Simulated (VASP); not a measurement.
Here is a VASP 6.6.1 calculation.

File POSCAR:

```
NaScTe2
1.0
    4.1136601400      0.0093384600     -0.0011975400
   -2.0487429100      3.5498754800      0.0088526700
   -2.0562656400      1.1971354300      7.4020846700
Na Sc Te
1 1 2
Direct
    0.0492740000      0.8858680000      0.9737310000
    0.5405010000      0.5516370000      0.4765860000
    0.2601410000      0.6851300000      0.7283620000
    0.6993350000      0.2751280000      0.2849740000
```

File INCAR.step1:

```
SYSTEM = NaScTe2
PREC = Accurate ; ENCUT = 520
ISMEAR = -5 ; SIGMA = 0.0941
LREAL = .FALSE. ; LASPH = .TRUE.
NELM = 100 ; LMAXMIX = 4
GGA = PE ; ALGO = Normal
EDIFF = 1E-4 ; LWAVE = .TRUE.
LCHARG = .FALSE.
```

Contents of INCAR.step2:

```
SYSTEM = NaScTe2
PREC = Accurate ; ENCUT = 520
EDIFF = 1E-6 ; ISMEAR = 0
SIGMA = 0.0941 ; LREAL = .FALSE.
LASPH = .TRUE. ; NELM = 100
ALGO = Normal ; ISIF = 2
LWAVE = .FALSE. ; LCHARG = .FALSE.
LMAXMIX = 4 ; METAGGA = R2SCAN
LMIXTAU = .TRUE. ; LORBIT = 10
ISTART = 1
```

The input KPOINTS:

```
Automatic mesh
0
Gamma
  5 5 3
  0 0.5 0.5
```

Potentials or basis: VASP PAW PBE potentials, release 64 (Na_pv, Sc_sv, Te).

Run with:

```console
$ cat potpaw_PBE.64/Na_pv/POTCAR potpaw_PBE.64/Sc_sv/POTCAR potpaw_PBE.64/Te/POTCAR > POTCAR
$ cp INCAR.step1 INCAR
$ mpirun -np 1 vasp_std > vasp.out
$ cp INCAR.step2 INCAR
$ mpirun -np 1 vasp_std > vasp.out
```

Predict the pressure.

8.3 GPa.

Predict the largest force.

4.016 eV/Å.

Forces on the atoms (eV/Å):
```
Na  -0.546  0.417  0.384
Sc  -1.987  0.784  2.845
Te  -0.157  0.217 -0.606
Te   2.690 -1.418 -2.623
```

Caveat: the PAW data sets were made with another functional, which shifts forces and pressure a little.

The r2SCAN single point behind this (4 atoms in its input) took 5.7 min of wall time on one MPI rank of Intel Xeon Platinum 8375C (Ice Lake). The host was shared with other jobs, which can slow a run.
